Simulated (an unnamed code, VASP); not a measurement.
# NbTe2 in two plane-wave programs, part 2 of 2

Wanted: the spread between two codes on one cell, functional and k mesh. The cell is taken from a series of runs on this material, whose earlier steps may have relaxed, scaled, displaced or heated it; both programs get it as it stands.

VASP 6.6.1 and the unnamed code.

So far: Starting point; the unnamed code: zone-centre phonons, PBEsol.

## (3) VASP: zone-centre phonons, PBEsol

Level of this step: PBEsol; plane waves and PAW (Nb_sv, Te) (VASP).

The same cell, functional, mesh and smearing now go to VASP, with its own data sets.

Lines of VASP's logs that name or quote its potential files are left out.

The input, INCAR:

```
SYSTEM = NbTe2
PREC = Accurate
ENCUT = 500
EDIFF = 1E-08
NELM = 120
ISMEAR = 1
SIGMA = 0.15
LREAL = .FALSE.
ALGO = Normal
GGA = PS
NBANDS = 18
LASPH = .TRUE.
LORBIT = 11
LWAVE = .FALSE.
LCHARG = .FALSE.
ISIF = 2
IBRION = 8
GGA_COMPAT = .FALSE.
NELMDL = -8
KPAR = 2
```

The input, POSCAR:

```
NbTe2
1.0
    3.5815075528      0.0000000000      0.0000000000
   -1.7907537764      3.1016765246      0.0000000000
    0.0000000000      0.0000000000     30.4240000000
Nb Te
1 2
Direct
    0.0000000000      0.0000000000      0.3286878780
    0.3333333333      0.6666666667      0.3899027598
    0.6666666667      0.3333333333      0.2674729962
```

The input, KPOINTS:

```
Automatic mesh
0
Gamma
18 18 1
0 0 0
```

PAW data sets: Nb_sv and Te (PBE family, release 64).

Command:

```
mpirun -np 2 vasp_std
```

Numbers of over 12 decimals in the logs are rounded to 6 here.

Output:

```text
[banner, memory and clock lines left out]
running    2 mpi-ranks, on    1 nodes
 distrk:  each k-point on    1 cores,    2 groups
 distr:  one band on    1 cores,    1 groups

 POSCAR found type information on POSCAR NbTe
 POSCAR found :  2 types and       3 ions
|                                                                             |
|               ----> ADVICE to this user running VASP <----                  |
|                                                                             |
|     You enforced a specific xc type in the INCAR file but a different       |
|     [... a line on the potential file left out ...]
|     I HOPE YOU KNOW WHAT YOU ARE DOING!                                     |
|                                                                             |

 LDA part: xc-table for (Slater+PW92), standard interpolation
 POSCAR, INCAR and KPOINTS ok, starting setup
 FFT: planning ... GRIDC
 FFT: planning ... GRID_SOFT
 FFT: planning ... GRID
 WAVECAR not read
 entering main loop
       N       E                     dE             d eps       ncg     rms          rms(c)
DAV:   1     0.139834784655E+03    0.13983E+03   -0.10420E+04  1860   0.954E+02
DAV:   2    -0.363956138881E+01   -0.14347E+03   -0.14135E+03  1940   0.237E+02
DAV:   3    -0.195773534956E+02   -0.15938E+02   -0.15860E+02  2612   0.646E+01
DAV:   4    -0.199958422975E+02   -0.41849E+00   -0.41478E+00  1900   0.120E+01
DAV:   5    -0.200213045563E+02   -0.25462E-01   -0.25408E-01  2408   0.265E+00
DAV:   6    -0.200216915597E+02   -0.38700E-03   -0.38674E-03  1846   0.349E-01
DAV:   7    -0.200217118766E+02   -0.20317E-04   -0.20313E-04  2260   0.730E-02
DAV:   8    -0.200217122669E+02   -0.39035E-06   -0.39026E-06  2000   0.103E-02    0.107E+01
DAV:   9    -0.194568878374E+02    0.56482E+00   -0.45684E+00  2068   0.138E+01    0.587E+00
DAV:  10    -0.194130620604E+02    0.43826E-01   -0.39676E+00  1916   0.958E+00    0.283E+00
DAV:  11    -0.192024090623E+02    0.21065E+00   -0.95686E-01  1922   0.585E+00    0.119E+00
DAV:  12    -0.192032395496E+02   -0.83049E-03   -0.10271E-01  2096   0.179E+00    0.567E-01
DAV:  13    -0.191986634829E+02    0.45761E-02   -0.24049E-02  1990   0.116E+00    0.165E-01
DAV:  14    -0.191984233368E+02    0.24015E-03   -0.13917E-03  2034   0.281E-01    0.798E-02
[...]
DAV:  25    -0.191992986275E+02   -0.23472E-05   -0.48708E-08  1574   0.135E-03    0.311E-04
DAV:  26    -0.191992998834E+02   -0.12560E-05   -0.19167E-08  1510   0.851E-04    0.178E-04
DAV:  27    -0.191993005387E+02   -0.65528E-06   -0.92280E-09  1444   0.410E-04    0.125E-04
DAV:  28    -0.191993006913E+02   -0.15263E-06   -0.11364E-09  1334   0.277E-04    0.692E-05
DAV:  29    -0.191993007897E+02   -0.98376E-07   -0.79552E-10  1200   0.153E-04    0.365E-05
DAV:  30    -0.191993008045E+02   -0.14788E-07    0.35058E-10  1096   0.865E-05    0.183E-05
DAV:  31    -0.191993008152E+02   -0.10648E-07    0.39264E-10   996   0.469E-05    0.759E-06
DAV:  32    -0.191993008191E+02   -0.39076E-08    0.44138E-10   946   0.367E-05
   1 F= -.19199301E+02 E0= -.19199070E+02  d E =-.692351E-03
 Linear response reoptimize wavefunctions to high precision
DAV:   1    -0.191993008202E+02   -0.11028E-08    0.44828E-10  1140   0.220E-05
DAV:   2    -0.191993008202E+02   -0.38199E-10    0.44763E-10   876   0.156E-05
 Linear response DOF=           4
 Linear response progress:
  Degree of freedom:   1/  4
       N       E                     dE             d eps       ncg     rms          rms(c)
RMM:   1    -0.568172248514E+00   -0.56817E+00    0.62988E+00  3444   0.288E+01
RMM:   2    -0.485580584679E+00    0.82592E-01   -0.57376E-01  5173   0.540E+00    0.161E-01
RMM:   3    -0.485930762044E+00   -0.35018E-03   -0.42508E-02  6495   0.144E+00    0.936E-02
RMM:   4    -0.486604644394E+00   -0.67388E-03   -0.11213E-02  8121   0.489E-01    0.462E-02
RMM:   5    -0.486950580014E+00   -0.34594E-03   -0.11040E-03  8225   0.164E-01    0.326E-02
RMM:   6    -0.486920601535E+00    0.29978E-04   -0.38270E-04  7504   0.110E-01    0.168E-02
RMM:   7    -0.486843677175E+00    0.76924E-04   -0.10946E-04  8340   0.478E-02    0.513E-03
RMM:   8    -0.486770377370E+00    0.73300E-04   -0.49515E-05  8245   0.326E-02    0.312E-03
RMM:   9    -0.486768185953E+00    0.21914E-05   -0.30713E-05  8874   0.185E-02    0.202E-03
RMM:  10    -0.486771795450E+00   -0.36095E-05   -0.13350E-05  8359   0.121E-02    0.293E-04
RMM:  11    -0.486774438233E+00   -0.26428E-05   -0.91525E-06  8892   0.779E-03    0.313E-04
RMM:  12    -0.486775647292E+00   -0.12091E-05   -0.19461E-06  9048   0.545E-03    0.256E-04
RMM:  13    -0.486781630317E+00   -0.59830E-05   -0.30170E-06  8823   0.421E-03    0.202E-04
RMM:  14    -0.486780079266E+00    0.15511E-05    0.18556E-08  8851   0.320E-03    0.386E-05
RMM:  15    -0.486780120719E+00   -0.41453E-07   -0.59753E-07  8958   0.251E-03    0.670E-05
RMM:  16    -0.486780087439E+00    0.33280E-07   -0.51975E-07  9063   0.202E-03    0.968E-05
RMM:  17    -0.486779799797E+00    0.28764E-06   -0.15597E-06  8384   0.166E-03    0.133E-04
RMM:  18    -0.486780513062E+00   -0.71326E-06    0.25302E-07  7754   0.140E-03    0.122E-04
RMM:  19    -0.486780831646E+00   -0.31858E-06   -0.86226E-07  8304   0.115E-03    0.124E-04
RMM:  20    -0.486781104912E+00   -0.27327E-06   -0.37078E-07  8336   0.967E-04    0.126E-04
 first order change of Fermi-energy  -0.99399E-03
 force on displaced ion       1 direction 1 :  -7.102   0.000   0.000
 Linear response progress:
  Degree of freedom:   2/  4
       N       E                     dE             d eps       ncg     rms          rms(c)
RMM:   1    -0.697267895310E+00   -0.69727E+00    0.81840E+00  1399   0.310E+01
RMM:   2    -0.596056759953E+00    0.10121E+00   -0.57075E-01  2119   0.515E+00    0.203E-01
RMM:   3    -0.595991396236E+00    0.65364E-04   -0.36417E-02  2540   0.131E+00    0.113E-01
RMM:   4    -0.596955159936E+00   -0.96376E-03   -0.12105E-02  3168   0.410E-01    0.706E-02
RMM:   5    -0.597216373086E+00   -0.26121E-03   -0.78376E-04  3080   0.133E-01    0.497E-02
RMM:   6    -0.596763413427E+00    0.45296E-03   -0.37526E-04  2944   0.988E-02    0.219E-02
RMM:   7    -0.596696665442E+00    0.66748E-04   -0.93938E-05  3178   0.413E-02    0.106E-02
RMM:   8    -0.596692059076E+00    0.46064E-05   -0.50549E-05  3292   0.285E-02    0.215E-03
RMM:   9    -0.596675726849E+00    0.16332E-04   -0.24499E-05  3526   0.149E-02    0.219E-03
RMM:  10    -0.596674483539E+00    0.12433E-05   -0.13716E-05  3425   0.917E-03    0.121E-03
RMM:  11    -0.596678030282E+00   -0.35467E-05   -0.87399E-06  3320   0.676E-03    0.363E-04
RMM:  12    -0.596683131023E+00   -0.51007E-05   -0.67612E-06  3469   0.483E-03    0.325E-04
RMM:  13    -0.596684688194E+00   -0.15572E-05   -0.29096E-06  3447   0.353E-03    0.959E-05
RMM:  14    -0.596685019514E+00   -0.33132E-06   -0.28899E-06  3551   0.273E-03    0.802E-05
[...]
RMM:  22    -0.596688681173E+00   -0.79797E-07   -0.44292E-07  3448   0.709E-04    0.573E-05
RMM:  23    -0.596688610635E+00    0.70538E-07   -0.10669E-06  3306   0.632E-04    0.727E-05
RMM:  24    -0.596688697607E+00   -0.86972E-07   -0.29990E-07  3289   0.565E-04    0.761E-05
RMM:  25    -0.596688395080E+00    0.30253E-06   -0.78610E-07  3276   0.528E-04    0.111E-04
RMM:  26    -0.596688176224E+00    0.21886E-06   -0.63579E-08  3381   0.479E-04    0.142E-04
RMM:  27    -0.596688207452E+00   -0.31228E-07   -0.67448E-07  3378   0.428E-04    0.145E-04
RMM:  28    -0.596688225061E+00   -0.17609E-07   -0.43405E-08  3424   0.391E-04    0.152E-04
RMM:  29    -0.596688267466E+00   -0.42405E-07   -0.70059E-07  3316   0.363E-04    0.151E-04
 first order change of Fermi-energy   0.58587E-03
 force on displaced ion       1 direction 3 :   0.000  -0.000 -19.936
 Linear response progress:
  Degree of freedom:   3/  4
       N       E                     dE             d eps       ncg     rms          rms(c)
RMM:   1    -0.425258361056E-01   -0.42526E-01   -0.22960E-02 14815   0.974E-01
RMM:   2    -0.384163135096E-01    0.41095E-02   -0.56459E-03 11883   0.360E-01    0.633E-02
RMM:   3    -0.385356359696E-01   -0.11932E-03   -0.69017E-04 13232   0.111E-01    0.351E-02
RMM:   4    -0.385683621881E-01   -0.32726E-04   -0.10773E-04 14515   0.384E-02    0.260E-02
RMM:   5    -0.386179590236E-01   -0.49597E-04   -0.25802E-05 13084   0.257E-02    0.256E-03
RMM:   6    -0.386105988076E-01    0.73602E-05   -0.78108E-06 14863   0.107E-02    0.145E-03
RMM:   7    -0.386067650549E-01    0.38338E-05   -0.19389E-06 15609   0.468E-03    0.477E-04
RMM:   8    -0.386060552122E-01    0.70984E-06   -0.55310E-07 15542   0.205E-03    0.347E-04
RMM:   9    -0.386059406519E-01    0.11456E-06   -0.12946E-07 15671   0.107E-03    0.183E-04
RMM:  10    -0.386059838412E-01   -0.43189E-07    0.77932E-08 16039   0.557E-04    0.776E-05
RMM:  11    -0.386060547335E-01   -0.70892E-07   -0.54801E-08 16257   0.310E-04    0.346E-05
RMM:  12    -0.386060877557E-01   -0.33022E-07    0.49225E-08 16245   0.187E-04    0.115E-05
RMM:  13    -0.386061055004E-01   -0.17745E-07   -0.75670E-08 16592   0.126E-04    0.538E-06
RMM:  14    -0.386061128161E-01   -0.73157E-08    0.34898E-08 16390   0.945E-05    0.161E-06
 first order change of Fermi-energy   0.16040E-03
 force on displaced ion       2 direction 1 :  -4.345  -0.001   0.001
 Linear response progress:
  Degree of freedom:   4/  4
       N       E                     dE             d eps       ncg     rms          rms(c)
RMM:   1    -0.911107586225E-01   -0.91111E-01   -0.12280E-02  3380   0.111E+00
RMM:   2    -0.845421517662E-01    0.65686E-02   -0.77137E-03  2739   0.419E-01    0.153E-01
RMM:   3    -0.845498105324E-01   -0.76588E-05   -0.12720E-03  2627   0.195E-01    0.982E-02
RMM:   4    -0.845289663498E-01    0.20844E-04   -0.29963E-04  2868   0.912E-02    0.794E-02
RMM:   5    -0.845519354627E-01   -0.22969E-04   -0.97000E-05  3052   0.454E-02    0.683E-02
RMM:   6    -0.845855284428E-01   -0.33593E-04   -0.43798E-05  2539   0.491E-02    0.134E-02
RMM:   7    -0.845862956154E-01   -0.76717E-06   -0.20521E-05  3284   0.195E-02    0.857E-03
RMM:   8    -0.845866649002E-01   -0.36928E-06   -0.52230E-06  3381   0.745E-03    0.882E-03
RMM:   9    -0.845867499524E-01   -0.85052E-07   -0.11469E-06  3512   0.317E-03    0.867E-03
RMM:  10    -0.845899047182E-01   -0.31548E-05   -0.39804E-07  3058   0.242E-03    0.527E-03
RMM:  11    -0.845903313091E-01   -0.42659E-06   -0.37008E-07  2669   0.323E-03    0.600E-03
RMM:  12    -0.845893290878E-01    0.10022E-05   -0.29402E-07  3053   0.142E-03    0.514E-03
RMM:  13    -0.845892621689E-01    0.66919E-07   -0.48165E-07  3352   0.575E-04    0.501E-03
 first order change of Fermi-energy   0.18104E+00
 force on displaced ion       2 direction 3 :  -0.000   0.000 -10.666
 Linear response finished
```

OUTCAR, selected parts (step 3):

```text
ion  position               nearest neighbor table
   1  0.000  0.000  0.329-   3 2.78   2 2.78   3 2.78   2 2.78   3 2.78   2 2.78
   2  0.333  0.667  0.390-   1 2.78   1 2.78   1 2.78
   3  0.667  0.333  0.267-   1 2.78   1 2.78   1 2.78

  LATTYP: Found a hexagonal cell.
 ALAT       =     3.5815075528
 C/A-ratio  =     8.4947468493

 Subroutine GETGRP returns: Found 12 space group operations
 (whereof  6 operations were pure point group operations)

The static configuration has the point symmetry C_3v.
 The point group associated with its full space group is D_3d.

 Found     37 irreducible k-points:

   k-points           NKPTS =     37   k-points in BZ     NKDIM =     37   number of bands    NBANDS=     18

   dimension x,y,z NGX =    28 NGY =   28 NGZ =  224
   dimension x,y,z NGXF=    56 NGYF=   56 NGZF=  448

   ENCUT  =  500.0 eV  36.75 Ry    6.06 a.u.   6.53  6.53 55.47*2*pi/ulx,y,z

   NELECT =      25.0000    total number of electrons

 k-points in reciprocal lattice and weights: Automatic mesh
   0.00000000  0.00000000  0.00000000       0.003
   0.05555556 -0.00000000  0.00000000       0.019
   0.11111111 -0.00000000  0.00000000       0.019
   0.16666667 -0.00000000  0.00000000       0.019
   0.22222222  0.00000000  0.00000000       0.019
   0.27777778 -0.00000000  0.00000000       0.019
   0.33333333 -0.00000000  0.00000000       0.019
   0.38888889 -0.00000000  0.00000000       0.019
   0.44444444  0.00000000  0.00000000       0.019
[...]
0.33333333  0.27777778  0.00000000       0.037
   0.33333333  0.33333333  0.00000000       0.006

 average (electrostatic) potential at core
       1 -90.4596       2 -95.7806       3 -95.7806

  Total       -0.0196254     -0.0196254      0.0092222      0.0000000      0.0000000      0.0000000
  in kB       -0.0930359     -0.0930359      0.0437185      0.0000000      0.0000000      0.0000000
  external PRESSURE =      -0.0474511 kB  Pullay stress =       0.0000000 kB

  energy-cutoff  :      500.00
  volume of cell :      337.97
      direct lattice vectors                 reciprocal lattice vectors
     3.581507553  0.000000000  0.000000000     0.279212032  0.161203142  0.000000000
    -1.790753776  3.101676525  0.000000000     0.000000000  0.322406283  0.000000000
     0.000000000  0.000000000 30.424000000     0.000000000  0.000000000  0.032868788

 POSITION                                       TOTAL-FORCE (eV/Angst)
 -----------------------------------------------------------------------------------
      0.00000      0.00000     10.00000        -0.000000      0.000000      0.000000
     -0.00000      2.06778     11.86240         0.000000      0.000000      0.008115
      1.79075      1.03389      8.13760        -0.000000     -0.000000     -0.008115
 -----------------------------------------------------------------------------------
    total drift:                                0.000000      0.000000      0.000005

 Eigenvectors and eigenvalues of the dynamical matrix
 ----------------------------------------------------

   1 f  =    8.474396 THz    53.246203 2PiTHz  282.675438 cm-1    35.047272 meV
             X         Y         Z           dx          dy          dz
      0.000000  0.000000 10.000000    -0.000000   -0.000000    0.854544
     -0.000000  2.067784 11.862402    -0.000000   -0.000000   -0.367256
      1.790754  1.033892  8.137598     0.000000    0.000000   -0.367256

   2 f  =    5.045280 THz    31.700427 2PiTHz  168.292413 cm-1    20.865591 meV
             X         Y         Z           dx          dy          dz
      0.000000  0.000000 10.000000     0.000002    0.856704   -0.000000
     -0.000000  2.067784 11.862402    -0.000001   -0.364732    0.000000
      1.790754  1.033892  8.137598    -0.000001   -0.364732   -0.000000

   3 f  =    5.045280 THz    31.700427 2PiTHz  168.292413 cm-1    20.865591 meV
             X         Y         Z           dx          dy          dz
      0.000000  0.000000 10.000000    -0.856704    0.000002   -0.000000
     -0.000000  2.067784 11.862402     0.364732   -0.000001   -0.000000
      1.790754  1.033892  8.137598     0.364732   -0.000001    0.000000

   4 f  =    4.635203 THz    29.123838 2PiTHz  154.613721 cm-1    19.169650 meV
             X         Y         Z           dx          dy          dz
      0.000000  0.000000 10.000000     0.000000    0.000000   -0.000000
     -0.000000  2.067784 11.862402    -0.000000   -0.000000   -0.707107
      1.790754  1.033892  8.137598     0.000000    0.000000    0.707107

   5 f  =    3.141824 THz    19.740661 2PiTHz  104.799962 cm-1    12.993533 meV
             X         Y         Z           dx          dy          dz
      0.000000  0.000000 10.000000     0.000000    0.000000    0.000000
     -0.000000  2.067784 11.862402     0.000003   -0.707107    0.000000
      1.790754  1.033892  8.137598    -0.000003    0.707107    0.000000

   6 f  =    3.141824 THz    19.740661 2PiTHz  104.799962 cm-1    12.993533 meV
             X         Y         Z           dx          dy          dz
      0.000000  0.000000 10.000000     0.000000   -0.000000   -0.000000
     -0.000000  2.067784 11.862402    -0.707107   -0.000003   -0.000000
      1.790754  1.033892  8.137598     0.707107    0.000003   -0.000000

   7 f/i=    0.004791 THz     0.030105 2PiTHz    0.159823 cm-1     0.019816 meV
             X         Y         Z           dx          dy          dz
      0.000000  0.000000 10.000000     0.084982   -0.508760   -0.000000
     -0.000000  2.067784 11.862402     0.099805   -0.597503   -0.000000
      1.790754  1.033892  8.137598     0.099805   -0.597503   -0.000000

   8 f/i=    0.004791 THz     0.030105 2PiTHz    0.159823 cm-1     0.019816 meV
             X         Y         Z           dx          dy          dz
      0.000000  0.000000 10.000000    -0.508760   -0.084982    0.000000
     -0.000000  2.067784 11.862402    -0.597503   -0.099805    0.000000
      1.790754  1.033892  8.137598    -0.597503   -0.099805    0.000000

   9 f/i=    0.027311 THz     0.171600 2PiTHz    0.910995 cm-1     0.112949 meV
             X         Y         Z           dx          dy          dz
      0.000000  0.000000 10.000000    -0.000000    0.000000   -0.519379
     -0.000000  2.067784 11.862402    -0.000000    0.000000   -0.604254
      1.790754  1.033892  8.137598    -0.000000    0.000000   -0.604254

 ELASTIC MODULI CONTR FROM IONIC RELAXATION (kBar)
 Direction    XX          YY          ZZ          XY          YZ          ZX
 --------------------------------------------------------------------------------
 XX         -84.3180    -44.3982   -154.9061      0.0000     59.2707     -0.0000
 YY         -44.3982    -84.3180   -154.9061     -0.0000    -59.2707      0.0000
 ZZ        -154.9061   -154.9061   -372.8496     -0.0000     -0.0000      0.0000
 XY           0.0000     -0.0000     -0.0000    -19.9599     -0.0000     50.9250
 YZ          59.2707    -59.2707     -0.0000     -0.0000   -176.0042      0.0000
 ZX          -0.0000      0.0000      0.0000     50.9250      0.0000   -129.9283
 --------------------------------------------------------------------------------
```

This run has no spin polarisation. Its electron count is odd, so without a moment it is a metal by construction. Energies printed during the response cycles are not total energies of the cell.

## (4) Comparison

Known differences besides the potentials themselves: the unnamed code cuts the interaction across the vacuum, VASP repeats the sheet without a dipole correction; the data sets hold 45 valence electrons in the unnamed code (on its default PAW (the set named soft_2) files) and 25 in VASP; the cutoff is 420 eV in the unnamed code and 500 eV in VASP; the unnamed code makes its cores anew for this functional, VASP keeps those of its PBE data sets. Total energies have different zeros and are not compared.

Compared:

```csv
quantity,unnamed code,VASP,difference
optical mode 1 to 2 (cm⁻¹),104.9,104.8,+0.11 %
optical mode 3 (cm⁻¹),155.5,154.6,+0.55 %
optical mode 4 to 5 (cm⁻¹),166.7,168.3,-0.96 %
optical mode 6 (cm⁻¹),281.4,282.7,-0.44 %
```

Modes are paired by rising frequency, not by their patterns, so a pair may set unlike modes beside each other; they are those without the splitting of longitudinal modes. Where the cell holds vacuum, a pressure given here is an average over it and none of the material.

## (5) Summary of results

| Quantity | Value |
| --- | --- |
| r.m.s. difference of the optical zone-centre modes, each program's sorted by frequency (zone-centre phonons, PBEsol) | 1.1 cm⁻¹ |
| difference in optical mode 4 to 5 (zone-centre phonons, PBEsol) | -1.0 % |

The r.m.s. difference of the optical zone-centre modes, each program's sorted by frequency is 1.1 cm⁻¹ (zone-centre phonons, PBEsol). The data sets hold unlike numbers of valence electrons (45 in the unnamed code and 25 in VASP), so part of the differences may come from the potentials. Among the rows given in per cent, the largest difference of the zone-centre phonons, PBEsol pair is in optical mode 4 to 5, -1.0 %. How closely two codes agree says nothing of how well the functional describes the real material.

[Lines on the potential files, build, host, timing and source positions are cut from VASP's logs without a mark.]

[Logs are printed without paths, hosts, clocks, repeated set-up lines and the standing remarks that a program may print on its own settings, such as how far it seeks lower states.]

[Hosts, paths, dates, database ids (printed as entryN), source tags and the programs' standing remarks are cut or masked in the printed files.]

[VASP runs that did not converge can be left out without a line of their own.]
